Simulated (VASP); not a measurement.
# HfZrSe2S2 in VASP: single point with HSE06

Aim: the single point of HfZrSe2S2 with HSE06.

Everything below comes from runs of VASP 6.6.1. Logs are shortened: lines on timing, memory, paths and dates and some standing lists are left out, and cuts for length are marked.

## (1) The cell of the first run

The cell holds a slab with vacuum, 6 atoms: a = 3.690 Å, b = 3.690 Å, c = 41.100 Å, α = 90.00°, β = 90.00°, γ = 120.00°.

## (2) Single point, HSE06

POSCAR

```
HfZrSe2S2
1.0
    3.6902638447      0.0000000000      0.0000000000
   -1.8451319223      3.1958622361      0.0000000000
    0.0000000000      0.0000000000     41.1000000000
Zr S Hf Se
1 2 1 2
Direct
    0.0000000000      0.0000000000      0.4260941380
    0.3333333333      0.6666666667      0.4610594104
    0.6666666667      0.3333333333      0.3911318771
    0.0000000000      0.0000000000      0.5698842786
    0.3333333333      0.6666666667      0.6088681229
    0.6666666667      0.3333333333      0.5310247085
```

INCAR.step1

```
PREC     = Accurate       # precision mode
ENCUT    = 400            # plane-wave cutoff, eV
EDIFF    = 1E-5           # SCF threshold, eV
ISMEAR   = 0              # smearing method
SIGMA    = 0.01           # smearing width, eV
LREAL    = False          # projectors in reciprocal space
LASPH    = True           # aspherical terms in the spheres
NELM     = 120            # most SCF steps
ALGO     = Normal         # electronic algorithm
ISIF     = 2              # what is computed and relaxed
LWAVE    = True           # write WAVECAR
LCHARG   = False          # write CHGCAR
LDIPOL   = True         
IDIPOL   = 3            
DIPOL    = 0.5 0.5 0.498
NBANDS   = 32             # bands
GGA      = PE             # functional
GGA_COMPAT= False        
NELMDL   = -8           
LUSENCCL = False
```

INCAR.step2

```
PREC     = Accurate       # precision mode
ENCUT    = 400            # plane-wave cutoff, eV
EDIFF    = 1E-6           # SCF threshold, eV
ISMEAR   = 0              # smearing method
SIGMA    = 0.01           # smearing width, eV
LREAL    = False          # projectors in reciprocal space
LASPH    = True           # aspherical terms in the spheres
NELM     = 120            # most SCF steps
ALGO     = Normal         # electronic algorithm
ISIF     = 2              # what is computed and relaxed
LWAVE    = False          # write WAVECAR
LCHARG   = False          # write CHGCAR
LDIPOL   = True         
IDIPOL   = 3            
DIPOL    = 0.5 0.5 0.498
GGA      = PE             # functional
LHFCALC  = True           # exact exchange
HFSCREEN = 0.2079         # screening, 1/A
PRECFOCK = Normal       
NBANDS   = 32             # bands
ISTART   = 1            
GGA_COMPAT= False        
LUSENCCL = False
```

KPOINTS

```
Automatic mesh
0
Gamma
  6 6 1
```

Potentials or basis: VASP PAW PBE potentials, release 64 (Zr_sv, S, Hf_pv, Se).

Launch:

```console
$ cat potpaw_PBE.64/Zr_sv/POTCAR potpaw_PBE.64/S/POTCAR potpaw_PBE.64/Hf_pv/POTCAR potpaw_PBE.64/Se/POTCAR > POTCAR
$ cp INCAR.step1 INCAR
$ mpirun -np 1 vasp_std > vasp.out
$ cp INCAR.step2 INCAR
$ mpirun -np 1 vasp_std > vasp.out
```

OUTCAR:

```text
PREC = Accurate
   ENCUT = 400
   EDIFF = 1E-6
   ISMEAR = 0
   LREAL = False
   LASPH = True
   NELM = 120
   ISIF = 2
   GGA = PE
   LHFCALC = True
   HFSCREEN = 0.2079
   PRECFOCK = Normal
   ISTART = 1

 ion  position               nearest neighbor table
   1  0.000  0.000  0.426-   3 2.57   3 2.57   3 2.57   2 2.57   2 2.57   2 2.57
   2  0.333  0.667  0.461-   1 2.57   1 2.57   1 2.57
   3  0.667  0.333  0.391-   1 2.57   1 2.57   1 2.57
   4  0.000  0.000  0.570-   6 2.66   6 2.66   6 2.66   5 2.67   5 2.67   5 2.67
   5  0.333  0.667  0.609-   4 2.67   4 2.67   4 2.67
   6  0.667  0.333  0.531-   4 2.66   4 2.66   4 2.66

  LATTYP: Found a hexagonal cell.
 ALAT       =     3.6902638447
 C/A-ratio  =    11.1374150277

  Lattice vectors:

 A1 = (   3.6902638447,   0.0000000000,   0.0000000000)
 A2 = (  -1.8451319223,   3.1958622361,   0.0000000000)
 A3 = (   0.0000000000,   0.0000000000,  41.1000000000)

Analysis of symmetry for initial positions (statically):
=====================================================================
 Subroutine PRICEL returns:
 Original cell was already a primitive cell.

 Routine SETGRP: Setting up the symmetry group for a
 hexagonal supercell.

 Subroutine GETGRP returns: Found  6 space group operations
 (whereof  6 operations were pure point group operations)
 out of a pool of 24 trial point group operations.

The static configuration has the point symmetry C_3v.

Analysis of symmetry for dynamics (positions and initial velocities):
=====================================================================
 Subroutine PRICEL returns:
 Original cell was already a primitive cell.

 Routine SETGRP: Setting up the symmetry group for a
 hexagonal supercell.

 Subroutine GETGRP returns: Found  6 space group operations
 (whereof  6 operations were pure point group operations)
 out of a pool of 24 trial point group operations.

The dynamic configuration has the point symmetry C_3v.

 Subroutine INISYM returns: Found  6 space group operations
 (whereof  6 operations are pure point group operations),
 and found     1 'primitive' translations

----------------------------------------------------------------------------------------

                                     Primitive cell

  volume of cell :     484.7159

  direct lattice vectors                    reciprocal lattice vectors
     3.690263845  0.000000000  0.000000000     0.270983334  0.156452301 -0.000000000
    -1.845131922  3.195862236  0.000000000     0.000000000  0.312904602  0.000000000
     0.000000000  0.000000000 41.100000000     0.000000000 -0.000000000  0.024330900

  length of vectors
     3.690263845  3.690263845 41.100000000     0.312904602  0.312904602  0.024330900

  position of ions in fractional coordinates (direct lattice)
     0.000000000  0.000000000  0.426094138
     0.333333333  0.666666667  0.461059410
     0.666666667  0.333333333  0.391131877
     0.000000000  0.000000000  0.569884279
     0.333333333  0.666666667  0.608868123
     0.666666667  0.333333333  0.531024708

  ion indices of the primitive-cell ions
   primitive index   ion index
                 1           1
                 2           2
                 3           3
                 4           4
                 5           5
                 6           6

----------------------------------------------------------------------------------------

 KPOINTS: Automatic mesh

Automatic generation of k-mesh.
 Grid dimensions read from file:
 generate k-points for:    6    6    1

 Generating k-lattice:

  Cartesian coordinates                     Fractional coordinates (reciprocal lattice)
     0.045163889  0.026075383 -0.000000000     0.166666667  0.000000000  0.000000000
     0.000000000  0.052150767  0.000000000     0.000000000  0.166666667  0.000000000
     0.000000000 -0.000000000  0.024330900     0.000000000  0.000000000  1.000000000

  Length of vectors
     0.052150767  0.052150767  0.024330900

  Shift w.r.t. Gamma in fractional coordinates (k-lattice)
     0.000000000  0.000000000  0.000000000

 Subroutine IBZKPT returns following result:
 ===========================================

 Found      7 irreducible k-points:

 Following reciprocal coordinates:
            Coordinates               Weight
  0.000000  0.000000  0.000000      1.000000
  0.166667  0.000000  0.000000      6.000000
  0.333333  0.000000  0.000000      6.000000
  0.500000  0.000000  0.000000      3.000000
  0.166667  0.166667  0.000000      6.000000
  0.333333  0.166667  0.000000     12.000000
  0.333333  0.333333  0.000000      2.000000
   k-points           NKPTS =      7   k-points in BZ     NKDIM =     36   number of bands    NBANDS=     32
   number of dos      NEDOS =    301   number of ions     NIONS =      6
   total plane-waves  NPLWV = 155520
   dimension x,y,z NGX =    24 NGY =   24 NGZ =  270
   dimension x,y,z NGXF=    48 NGYF=   48 NGZF=  540
   ions per type =               1   2   1   2
   NGX,Y,Z   is equivalent  to a cutoff of  10.81, 10.81, 10.92 a.u.
   NGXF,Y,Z  is equivalent  to a cutoff of  21.62, 21.62, 21.84 a.u.
 SYSTEM =  unknown system
   PREC   = accura    normal or accurate (medium, high low for compatibility)
   ISTART =      1    job   : 0-new  1-cont  2-samecut
   ICHARG =      0    charge: 1-file 2-atom 10-const
   ISPIN  =      1    spin polarized calculation?
   LNONCOLLINEAR =      F non collinear calculations
   LSORBIT =      F    spin-orbit coupling
   LASPH  =      T    aspherical Exc in radial PAW
   ENCUT  =  400.0 eV  29.40 Ry    5.42 a.u.   6.02  6.02 67.02*2*pi/ulx,y,z
   NELM   =    120;   NELMIN=  2; NELMDL=  0     # of ELM steps
   EDIFF  = 0.1E-05   stopping-criterion for ELM
   LREAL  =      F    real-space projection
   EDIFFG = 0.1E-04   stopping-criterion for IOM
   NSW    =      0    number of steps for IOM
   IBRION =     -1    ionic relax: 0-MD 1-quasi-New 2-CG
   NFREE  =      0    steps in history (QN), initial steepest desc. (CG)
   ISIF   =      2    stress and relaxation
   ISYM   =      3    0-nonsym 1-usesym 2-fastsym
   POTIM  = 0.5000    time-step for ionic-motion
   TEBEG  =    0.0;   TEEND  =   0.0 temperature during run
   PSTRESS=    0.0 pullay stress
   NELECT =      46.0000    total number of electrons
   NUPDOWN=      -1.0000    fix difference up-down
   EMIN   =  10.00;   EMAX   =-10.00  energy-range for DOS
   EFERMI =   0.00;   METHOD = LEGACY
   ISMEAR =     0;   SIGMA  =   0.01  broadening in eV -4-tet -1-fermi 0-gaus
   EFERMI_NEDOS =   21; number of points for ismear=-14 and -15
   IALGO  =     38    algorithm
   IMIX   =      1    mixing-type and parameters
     AMIX     =   0.40;   BMIX     =  1.00
     AMIX_MAG =   1.60;   BMIX_MAG =  1.00
  volume/ion in A,a.u.               =      80.79       545.17
  Fermi-wavevector in a.u.,A,eV,Ry     =   0.746732  1.411120  7.586735  0.557609
  Thomas-Fermi vector in A             =   1.842623
   LORBIT       =      0    0 simple, 1 ext, 2 COOP (PROOUT), +10 PAW based schemes
   GGA     = PE    functional components
   LHFCALC =     T    Hartree Fock is set to
   PRECFOCK=normal    Normal, Fast or Accurate (Low or Medium for compatibility)
   ENCUT4O =  -1.0   cutoff for four orbital integrals eV
   NKREDX  =     1    reduce k-point grid by
   NKREDY  =     1    reduce k-point grid by
   NKREDZ  =     1    reduce k-point grid by
   AEXX    =    0.2500 exact exchange contribution
   HFSCREEN=    0.2079 screening length (either q_TF or 0.3 A-1)
   HFSCREENC=   0.2079 screening length for correlation (either q_TF or 0.3 A-1)
   ENCUTFOCK=  -1.0 apply spherical cutoff to Coloumb kernel
   IVDW    =     0    specifies the selected vdW correction
   LEPSILON=     F    determine dielectric tensor
   LRPA    =     F    only Hartree local field effects (RPA)
 non-spin polarized calculation
 Gauss-broadening in eV      SIGMA  =   0.01
  energy-cutoff  :      400.00
  volume of cell :      484.72
 maximum number of plane-waves:      8928
  NGX = 20; NGY = 20; NGZ =216

 number of electron      45.9999996 magnetization

 dipolmoment           0.000000      0.000000     -0.002434 electrons x Angstroem

 Free energy of the ion-electron system (eV)
  ---------------------------------------------------
  ext. energy  EPLUGINS =         0.00000000
  ---------------------------------------------------
  free energy    TOTEN  =       -50.12598764 eV

  energy without entropy =      -50.12598764  energy(sigma->0) =      -50.12598764

 E-fermi :  -2.8747     XC(G=0):  -2.5212

 val. band max:       -2.9942065591   @ k =   0.0000   0.0000   0.0000
 cond. band min:      -2.1388047152   @ k =   0.5000   0.0000   0.0000
 fundamental gap:      0.8554018439
 Fermi energy:        -2.8746954867

 k-point     1 :       0.0000    0.0000    0.0000
  band No.  band energies     occupation
      1     -56.4387      2.00000
      2     -36.4700      2.00000
      3     -36.3743      2.00000
      4     -36.3743      2.00000
      5     -33.1068      2.00000
      6     -32.9296      2.00000
[... 24 lines left out ...]
     31       2.0913      0.00000
     32       2.2752      0.00000

 k-point     2 :       0.1667    0.0000    0.0000
  band No.  band energies     occupation
      1     -56.4337      2.00000
      2     -36.4604      2.00000
      3     -36.4224      2.00000
      4     -36.3854      2.00000
      5     -33.0912      2.00000
      6     -33.0048      2.00000
[... 24 lines left out ...]
     31       1.8841      0.00000
     32       1.9327      0.00000
[... 138 lines left out ...]
     31       2.3637      0.00000
     32       2.9702      0.00000

 k-point     7 :       0.3333    0.3333    0.0000
  band No.  band energies     occupation
      1     -56.4159      2.00000
      2     -36.5060      2.00000
      3     -36.5055      2.00000
      4     -36.4272      2.00000
      5     -33.1324      2.00000
      6     -33.1321      2.00000
[... 24 lines left out ...]
     31       2.2328      0.00000
     32       2.9681      0.00000

------------------------ aborting loop because EDIFF is reached ----------------------------------------

 vacuum level on the upper side and lower side of the slab       (xc-potential included)        -0.016         0.021

  FORCE on cell =-STRESS in cart. coord.  units (eV):
  Direction    XX          YY          ZZ          XY          YZ          ZX
  --------------------------------------------------------------------------------------
  -------------------------------------------------------------------------------------
  Total        0.4786134      0.4786134     -0.4884609      0.0000000      0.0000000     -0.0000000
  in kB        1.5820060      1.5820060     -1.6145560      0.0000000      0.0000000     -0.0000000
  external PRESSURE =       0.5164854 kB  Pullay stress =       0.0000000 kB

 VOLUME and BASIS-vectors are now :
 -----------------------------------------------------------------------------
  energy-cutoff  :      400.00
  volume of cell :      484.72
      direct lattice vectors                 reciprocal lattice vectors
     3.690263845  0.000000000  0.000000000     0.270983334  0.156452301 -0.000000000
    -1.845131922  3.195862236  0.000000000     0.000000000  0.312904602  0.000000000
     0.000000000  0.000000000 41.100000000     0.000000000 -0.000000000  0.024330900

 POSITION                                       TOTAL-FORCE (eV/Angst)
 -----------------------------------------------------------------------------------
      0.00000      0.00000     17.51247         0.000000     -0.000000     -0.069024
     -0.00000      2.13057     18.94954        -0.000000     -0.000000     -0.256968
      1.84513      1.06529     16.07552        -0.000000     -0.000000      0.116301
      0.00000      0.00000     23.42224         0.000000      0.000000      0.076827
     -0.00000      2.13057     25.02448        -0.000000      0.000000     -0.269192
      1.84513      1.06529     21.82512         0.000000     -0.000000      0.402055
 -----------------------------------------------------------------------------------
    total drift:                               -0.000000     -0.000000      0.000942

  FREE ENERGIE OF THE ION-ELECTRON SYSTEM (eV)
  ---------------------------------------------------
  free  energy   TOTEN  =       -50.1259876446 eV

  energy  without entropy=      -50.1259876446  energy(sigma->0) =      -50.12598764

 vacuum level on the upper side and lower side of the slab         2.851         2.888
```

It took 25 min on 1 × NVIDIA H100 80GB with 1 thread of AMD EPYC 7R13 (Zen 3), shared host; peak memory 1.4 GiB.

What came out:

```yaml
Free_energy: -50.1260 eV
Largest_force: 0.402 eV/Å
Band_gap_on_the_k_mesh: 0.86 eV (least direct gap 1.42 eV)
```

Forces on the atoms (eV/Å):
```
Zr   0.000  0.000 -0.069
S    0.000  0.000 -0.257
S    0.000  0.000  0.116
Hf   0.000  0.000  0.077
Se   0.000  0.000 -0.269
Se   0.000  0.000  0.402
```

Caveat: the PAW data sets were made with another functional, which shifts forces and pressure a little; spin-orbit coupling is left out, which moves the levels of the heavy elements.
